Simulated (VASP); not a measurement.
Here is the system:

```
CELL_PARAMETERS angstrom
      1.81196    -3.13840     0.00000
      1.81196     3.13840     0.00000
      0.00000     0.00000     5.43721
ATOMIC_POSITIONS crystal
  Mn 0.00000 0.00000 0.50000
  Mn 0.00000 0.00000 0.00000
  As 0.33333 0.66667 0.25000
  As 0.66667 0.33333 0.75000
```
Starting moments (μB, in the order of the record's atoms Mn Mn As As): 2.7 2.7 -0.1 -0.1.

Method: optB86b-vdW, VASP's PBE PAW potentials (set 64) (plane waves; VASP). Run with 520 eV cut-off, 11×11×7 Γ-centred mesh, tetrahedra with Blöchl corrections, potentials Mn_pv As.

The cores are frozen, which limits the accuracy of field gradients.

Question: Give the principal components of the electric field gradient (V/Å²) and the asymmetry η at each nucleus.

Answer: 
| atom | Vxx | Vyy | Vzz | η |
|---|---|---|---|---|
| Mn1 | 22.4 | 22.4 | -44.8 | 0.00 |
| Mn2 | 22.4 | 22.4 | -44.8 | 0.00 |
| As3 | -10.8 | -10.8 | 21.6 | 0.00 |
| As4 | -10.8 | -10.8 | 21.6 | 0.00 |

The compound is MnAs in the NiAs type structure. It was relaxed first, which changed the volume by -9 %.
